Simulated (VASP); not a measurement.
These are PBE GGA with D3 dispersion (Becke-Johnson damping), VASP's PBE PAW potentials (set 64) (plane waves; VASP 6.6.1) values and carry that method's errors.

VASP input:

### INCAR
```
# general
SYSTEM  = Sb2Te3 bilayer
PREC    = Normal
ENCUT   = 400
LREAL   = .FALSE.
LASPH   = .TRUE.

# electronic loop
EDIFF   = 1E-6
NELM    = 100
NELMIN  = 4
ALGO    = Normal
LMAXMIX = 4

# smearing
ISMEAR  = 0
SIGMA   = 0.05

# functional
GGA     = PE
IVDW    = 12

# output
LWAVE   = .FALSE.
LCHARG  = .FALSE.
LORBIT  = 11
LVHAR   = .TRUE.
```

**POSCAR**
```
Sb2Te3 bilayer
1
    4.2573370414     0.0000000000     0.0000000000
   -2.1286685207     3.6869617902    -0.0000000000
    0.0000000000    -0.0000000000    33.0599290758
Sb Te
4 6
Direct
  0.3333330000   0.6666670000   0.2889347088
  0.0000000000   1.0000000000   0.4080405430
  0.0000000000   0.0000000000   0.5919594570
  0.6666670000   0.3333330000   0.7110652912
  0.0000000000   1.0000000000   0.2372123127
  0.6666670000   0.3333330000   0.3484627472
  0.6666670000   0.3333330000   0.5398248643
  0.3333330000   0.6666670000   0.4601751357
  0.3333330000   0.6666670000   0.6515372528
  1.0000000000   0.0000000000   0.7627876873
```

File KPOINTS:
```
Regular mesh
0
gamma
  12 12 1
0 0 0
```

POTCAR, in this order: Sb Te (PBE.64 set). Program: vasp_std. Read from the step before: WAVECAR.

Unless said otherwise, spin-orbit coupling is left out, though it shifts the bands of the heavy elements here.

**Question.** Estimate the energy per atom (σ→0), dispersion energy, band gap (on the k-mesh).

**Answer.** 
```
Quantity                           Value
------------------------  --------------
energy per atom (σ→0)     -4.069 eV/atom
dispersion energy              -4.138 eV
band gap (on the k-mesh)         0.40 eV
```

OSZICAR:
```
       N       E                     dE             d eps       ncg     rms          rms(c)
DAV:   1    -0.365491467279E+02   -0.36549E+02   -0.16369E-03  1292   0.500E-01    0.912E-03
DAV:   2    -0.365491495396E+02   -0.28117E-05   -0.60240E-05  1664   0.402E-02    0.120E-02
DAV:   3    -0.365491445229E+02    0.50168E-05   -0.18027E-05  1320   0.217E-02    0.737E-03
DAV:   4    -0.365491446222E+02   -0.99274E-07   -0.19967E-06   988   0.792E-03
   1 F= -.40687261E+02 E0= -.40687261E+02  d E =-.324930E-10
```

The cell is a sheet with vacuum, built from Sb2Te3 (tetradymite).
